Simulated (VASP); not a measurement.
A convergence study with VASP on Te (space group no. 152 when undisturbed): a few settings are varied, all else stays as given below, so the limit is that of these other settings. One atom is moved off its site, so that forces are finite.

```xyz
3
Lattice="2.2189 -3.8432 0.0000 2.2189 3.8432 0.0000 0.0000 0.0000 5.9004" Properties=species:S:1:pos:R:3 pbc="T T T"
Te     0.5836     1.0108     3.9336
Te     3.3206     0.0000     0.0000
Te     0.5836    -1.0108     1.9668
```

Level of theory: LDA (Ceperley-Alder, Perdew-Zunger), VASP's LDA PAW potentials (set 64) (plane waves; VASP 6.6.1). The last row used: 300 eV cut-off, 7×7×4 Γ-centred mesh, Fermi-Dirac smearing of 0.020 eV, potentials Te.

```
setting        E (eV/atom)  pressure (GPa)  largest force (eV/Å)  irreducible k-points
-------------  -----------  --------------  --------------------  --------------------
EDIFF = 1E-01      -3.7792           -0.46                 0.504                    60
EDIFF = 1E-02      -3.7738           -0.12                 0.517                    60
EDIFF = 1E-03      -3.7739           -0.11                 0.529                    60
EDIFF = 1E-04      -3.7739           -0.10                 0.529                    60
EDIFF = 1E-05      -3.7739           -0.08                 0.530                    60
EDIFF = 1E-06      -3.7739           -0.09                 0.530                    60
EDIFF = 1E-07      -3.7739           -0.09                 0.530                    60
EDIFF = 1E-08      -3.7739           -0.09                 0.530                    60
EDIFF = 1E-10      -3.7739           -0.09                 0.529                    60
EDIFF = 1E-12      -3.7739           -0.09                 0.529                    60
```

Left out are rungs that failed or repeat a setting and relaxations that didn't move; long series are thinned to 24 rows.

The structure is a typed Te crystal (space group no. 152). The cell was not relaxed at this level, it is distorted from the ideal structure.
